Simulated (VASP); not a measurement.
Consider the following.

```
CELL_PARAMETERS angstrom
      0.00000     2.71147     2.71147
      2.71147     0.00000     2.71147
      2.71147     2.71147     0.00000
ATOMIC_POSITIONS crystal
  Yb 0.00000 0.00000 0.00000
```

These are PBE GGA, VASP's PBE PAW potentials (set 64) (plane waves; VASP 6.6.1) values and carry that method's errors. Numerical set-up: 480 eV cut-off, 8×8×8 Γ-centred mesh, Gaussian smearing of 0.050 eV, potentials Yb_2.

The 4f electrons are frozen in the core of the lanthanide potential, so the 4f levels are missing from the bands. Yb is divalent here, with a filled 4f shell that carries no moment.

Each row applies one change to this cell, which was relaxed at other settings and keeps the small stress of the first row; at a fixed cut-off the stress holds a Pulay part, so it need not integrate to ΔE exactly. Stress is in GPa, positive when the cell is compressed.

```tsv
change	ΔE (meV/atom)	σxx	σyy	σzz	largest shear component, with its sign (GPa)	largest force (eV/Å)
none	0.0	0.02	0.02	0.02	0.00	0.000
uniaxial strain of +1.5 % along y	0.6	-0.14	-0.33	-0.14	0.00	0.000
biaxial strain of -1.0 % in the xz plane	0.8	0.36	0.24	0.36	0.00	0.000
uniaxial strain of -4.0 % along z	4.3	0.53	0.53	0.92	0.00	0.000
uniaxial strain of -4.0 % along x	4.3	0.92	0.53	0.53	0.00	0.000
biaxial strain of +2.0 % in the xz plane	[?]	[?]	[?]	[?]	[?]	[?]
```

Question: Fill in the missing entries.

Answer: 
- biaxial strain of +2.0 % in the xz plane, ΔE (meV/atom): 3.1
- biaxial strain of +2.0 % in the xz plane, σxx: -0.63
- biaxial strain of +2.0 % in the xz plane, σyy: -0.39
- biaxial strain of +2.0 % in the xz plane, σzz: -0.63
- biaxial strain of +2.0 % in the xz plane, largest shear component, with its sign (GPa): 0.00
- biaxial strain of +2.0 % in the xz plane, largest force (eV/Å): 0.000

Failed runs are left out, and for metals the shear rows, which the mesh's noise covers.

The compound is Yb in the fcc structure.
